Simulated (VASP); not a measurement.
A convergence study with VASP on KTaO3 (cubic perovskite): one setting is varied, all else stays as given below, so the limit is that of these other settings.

```xyz
5
Lattice="3.9900 0.0000 0.0000 0.0000 3.9900 0.0000 0.0000 0.0000 3.9900" Properties=species:S:1:pos:R:3 pbc="T T T"
K      0.0000     0.0000     0.0000
Ta     1.9950     1.9950     1.9950
O      1.9950     0.0000     1.9950
O      0.0000     1.9950     1.9950
O      1.9950     1.9950     0.0000
```

Calculation: LDA (Ceperley-Alder, Perdew-Zunger), VASP's LDA PAW potentials (set 64) (plane waves; VASP). The tightest run used: 700 eV cut-off, 14×14×14 Γ-centred mesh, Gaussian smearing of 0.050 eV, potentials K_sv Ta_pv O.

Gaps are read on the run's mesh, which can miss a band edge.

The settings run are 2×2×2 mesh; 3×3×3 mesh; 5×5×5 mesh; 6×6×6 mesh; 7×7×7 mesh; 8×8×8 mesh; 9×9×9 mesh; 10×10×10 mesh; 11×11×11 mesh; 12×12×12 mesh; 13×13×13 mesh; 14×14×14 mesh. From which on does the energy per atom stay within 0.001 eV/atom of the tightest run?

From 6×6×6 mesh on: it is off by 0.0002 there and by no more than 0.001 in any finer run, while 5×5×5 mesh is off by 0.0011.
```tsv
setting	E (eV/atom)	pressure (GPa)	gap on the mesh (eV)	irreducible k-points	difference judged (eV/atom)
2×2×2 mesh	-8.8026	-2.88	1.661	4	0.2092
3×3×3 mesh	-8.9826	-4.65	2.238	4	0.0292
5×5×5 mesh	-9.0107	-4.91	2.131	10	0.0011
6×6×6 mesh	-9.0116	-4.91	2.020	20	0.0002
7×7×7 mesh	-9.0118	-4.91	2.080	20	0.0000
8×8×8 mesh	-9.0118	-4.92	2.021	35	0.0000
9×9×9 mesh	-9.0118	-4.91	2.058	35	0.0000
10×10×10 mesh	-9.0118	-4.91	2.021	56	0.0000
11×11×11 mesh	-9.0118	-4.91	2.046	56	0.0000
12×12×12 mesh	-9.0118	-4.91	2.021	84	0.0000
13×13×13 mesh	-9.0118	-4.91	2.039	84	0.0000
14×14×14 mesh	-9.0118	-4.91	2.021	120	0.0000
```

The compound is KTaO3 in the cubic perovskite structure. The cell was not relaxed at this level.
